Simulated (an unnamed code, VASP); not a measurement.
# Hf in two plane-wave programs, part 2 of 2

Aim: how closely do two programs agree when they are given the same cell, functional and k mesh?  The cell is taken from a series of runs on this material, whose earlier steps may have relaxed or scaled it; both programs get it as it stands.

VASP 6.6.1 and the unnamed code.

So far. Step 5 (VASP: single point, PBE): The run ends at a pressure of -0.16 GPa, with forces up to 0.23 eV/Å. Step 6 (unnamed code: single point, PBE): The run ends at a pressure of 0.19 GPa, with forces up to 0.22 eV/Å.

## Step 7: Side by side

What differs besides the data sets and the points named for the pairs above, as far as they apply: the data sets differ in valence electrons: 104 a cell in the unnamed code, 40 in VASP; the data sets hold 104 valence electrons in the unnamed code (PAW soft_1 files) and 40 in VASP. Total energies have different zeros and are not compared.

The two programs side by side:

| quantity | unnamed code | VASP | difference |
| --- | --- | --- | --- |
| pressure (GPa) | 0.19 | -0.16 | +0.35 |

Forces (eV/Å; atoms numbered as in POSCAR):

```
atom        unnamed x, y, z           VASP x, y, z
 Hf1   -0.051, 0.039, 0.039   -0.054, 0.039, 0.039
 Hf2  0.051, -0.039, -0.039  0.054, -0.039, -0.039
 Hf3  0.187, -0.084, -0.084  0.193, -0.084, -0.084
 Hf4   -0.187, 0.084, 0.084   -0.193, 0.084, 0.084
```

The forces differ by 2.7 meV/Å r.m.s., which is 2.8 % of the r.m.s. force of 0.10 eV/Å (both taken over all components).

## Step 8: VASP: single point, PBE

A single point gives forces, pressure and levels at one fixed geometry, so differences don't come from the geometry; what else differs is listed under the comparison.

Contents of INCAR:

```
SYSTEM = Hf
PREC = Accurate
ENCUT = 500
EDIFF = 1E-06
NELM = 120
ISMEAR = 1
SIGMA = 0.2
LREAL = .FALSE.
ALGO = Normal
GGA = PE
NBANDS = 26
LASPH = .TRUE.
LORBIT = 11
LWAVE = .FALSE.
LCHARG = .FALSE.
ISIF = 2
GGA_COMPAT = .FALSE.
KPAR = 2
```

Contents of POSCAR:

```
Hf
1.0
   -1.7720031760      1.7720031760      1.7720031760
    0.0000000000     -3.5440063520      3.5440063520
    5.3160095280      1.7720031760      1.7720031760
Hf
4
Direct
    0.0398561932      0.0000000000      0.9914842855
    0.7101438068      0.5000000000      0.2585157145
    0.4601438068      0.0000000000      0.5085157145
    0.2898561932      0.5000000000      0.7414842855
```

Contents of KPOINTS:

```
Automatic mesh
0
Gamma
14 8 8
0 0 0
```

PAW data sets: Hf_pv (PBE family, release 64).

Command:

```sh
mpirun -np 2 vasp_std
```

Numbers of over 12 decimals in the logs are rounded to 6 here.

Output:

```text
[... set-up lines as in an earlier step ...]
 entering main loop
       N       E                     dE             d eps       ncg     rms          rms(c)
DAV:   1     0.145838529492E+03    0.14584E+03   -0.21992E+04 15256   0.142E+03
DAV:   2    -0.319543674098E+02   -0.17779E+03   -0.17432E+03 17752   0.337E+02
DAV:   3    -0.402468985274E+02   -0.82925E+01   -0.80036E+01 20386   0.440E+01
DAV:   4    -0.404496441939E+02   -0.20275E+00   -0.20040E+00 18028   0.677E+00
[...]
DAV:  12    -0.390420411970E+02    0.17878E-04   -0.10741E-04 17822   0.584E-02    0.155E-01
DAV:  13    -0.390420422832E+02   -0.10861E-05   -0.26519E-05 18594   0.328E-02    0.213E-02
DAV:  14    -0.390420424150E+02   -0.13186E-06   -0.18377E-06  9840   0.818E-03
   1 F= -.39042042E+02 E0= -.39043000E+02  d E =0.287133E-02
```

Parts of OUTCAR (step 8):

```text
  Total       -0.2583655      0.2207225      0.2207225     -0.4344608     -0.1178525     -0.4344609
  in kB       -4.6497718      3.9723145      3.9723145     -7.8189363     -2.1209764     -7.8189385
  external PRESSURE =       1.0982858 kB  Pullay stress =       0.0000000 kB

 POSITION                                       TOTAL-FORCE (eV/Angst)
 -----------------------------------------------------------------------------------
      5.20011      1.82754      1.82754         0.040389      0.022490      0.022490
      0.11589     -0.05554      3.48847        -0.040389     -0.022490     -0.022490
      1.88790      1.71647      1.71647         0.353615     -0.164987     -0.164987
      3.42811      0.05554      3.59954        -0.353615      0.164987      0.164987
 -----------------------------------------------------------------------------------
    total drift:                                0.000000      0.000000      0.000000

  FREE ENERGIE OF THE ION-ELECTRON SYSTEM (eV)
  ---------------------------------------------------
  free  energy   TOTEN  =       -39.0420424150 eV

  energy  without entropy=      -39.0449137488  energy(sigma->0) =      -39.04299953

[... 2 parts as in an earlier step ...]

[... 1 further part left out ...]
[key lines of the parts left out:]
E-fermi :   4.6269
```

The run ends at a pressure of 0.11 GPa, with forces up to 0.42 eV/Å.

## Step 9: unnamed code: single point, PBE

The same cell, functional, mesh and smearing now go to the unnamed code, which takes its cutoff from its data sets.

The cell is taken from a series of runs on this material, whose earlier steps may have relaxed or scaled it; both programs get it as it stands.

Contents of input.yaml:

```yaml
crystal:
  lattice:
    - [-1.772003176, 1.772003176, 1.772003176]
    - [0.0, -3.544006352, 3.544006352]
    - [5.316009528, 1.772003176, 1.772003176]
  atoms:
    - { symbol: Hf, position: [0.0398561932, 0.0, -0.0085157145] }
    - { symbol: Hf, position: [0.7101438068, 0.5, 0.2585157145] }
    - { symbol: Hf, position: [0.4601438068, 0.0, 0.5085157145] }
    - { symbol: Hf, position: [0.2898561932, 0.5, 0.7414842855] }
kpoints:
  mp_grid: { grid: [14, 8, 8] }
hamiltonian:
  xc: pbe
  pseudopotentials: { kind: paw, paw: { folder: soft_1 } }
scf:
  occupations: { method: methfessel_paxton, width: 0.2 }
output:
  forces: true
  stress: true
  eigenvalues: true
```

Command:

```sh
dft run input.yaml --threads 4 --pin off --max-ram 16384MiB --backend cpu --events-out ev --progress --plain --runs-dir out
```

Output:

```text
[...]
Crystal: 4 atoms, lattice volume = 89.025 Å³
Basis set: ecut = 420 eV, 1739 PW (Γ), exchange–correlation on 48×72×80 points (8 copies of the dense FFT grid, shifted against one another)
Bands: 63, of which v1, the nominal top of the filled ones, is band 52 counted from 1 (51 counted from 0)
Symmetry: 4 space group operations
[...]
k-points: 290 of 896
[...]
k-point 0: bands = [... 48 lower, 17.2230, 17.2275, 17.5242, 17.8279, 17.9678, 19.0054, 19.3306, 19.5542, ... 7 higher]
  k-point 1: bands = [... 48 lower, 17.1697, 17.4148, 17.5289, 17.8090, 17.9568, 18.8763, 19.2651, 19.4993, ... 7 higher]
  k-point 2: bands = [... 48 lower, 17.2487, 17.5422, 17.5720, 17.7259, 18.0818, 18.5533, 19.0828, 19.3252, ... 7 higher]
  k-point 289: bands = [... 48 lower, 16.6794, 16.6794, 17.4600, 17.4600, 18.7595, 18.7595, 19.7922, 19.7922, ... 7 higher]
[key lines of the parts left out:]
SCF converged after 9 iterations
Free energy (F): -62888.177046 eV
Fermi energy:    17.936368 eV
P = ⅓ Tr σ = 0.4714 GPa (4.714 kbar)
```

Wall time 22 s (4 threads of Arm Neoverse V2, shared host); peak memory 1.2 GiB.

The run ends at a pressure of 0.47 GPa, with forces up to 0.41 eV/Å.

## Step 10: Side by side

Both answers:

| quantity | unnamed code | VASP | difference |
| --- | --- | --- | --- |
| pressure (GPa) | 0.47 | 0.11 | +0.36 |

Forces (eV/Å; atoms numbered as in POSCAR):

| atom | unnamed code x, y, z | VASP x, y, z |
| --- | --- | --- |
| Hf1 | 0.048, 0.023, 0.023 | 0.040, 0.022, 0.022 |
| Hf2 | -0.048, -0.023, -0.023 | -0.040, -0.022, -0.022 |
| Hf3 | 0.342, -0.165, -0.165 | 0.354, -0.165, -0.165 |
| Hf4 | -0.342, 0.165, 0.165 | -0.354, 0.165, 0.165 |

The forces differ by 5.6 meV/Å r.m.s., which is 3.2 % of the r.m.s. force of 0.17 eV/Å (both taken over all components).

## Step 11: Summary of results

```yaml
r_m_s_force_difference_single_point_pbe: 0.52 % of the r.m.s. force
r_m_s_force_difference_single_point_pbe: 2.7 meV/Å
r_m_s_force_difference_single_point_pbe: 5.6 meV/Å
```

The r.m.s. force difference is 5.6 meV/Å (single point, PBE), within the 12 meV/Å picked in this series as the mark of a large difference. 2 further runs on this material are not shown. Differences of this kind measure data sets and numerical settings, not the functional's error against experiment.

[Lines on the potential files, build, host, timing and source positions are cut from VASP's logs without a mark.]

[Logs are printed without paths, hosts, clocks, repeated set-up lines and the standing remarks that a program may print on its own settings, such as how far it seeks lower states.]

[Hosts, paths, dates, database ids (printed as entryN), source tags and the programs' standing remarks are cut or masked in the printed files.]
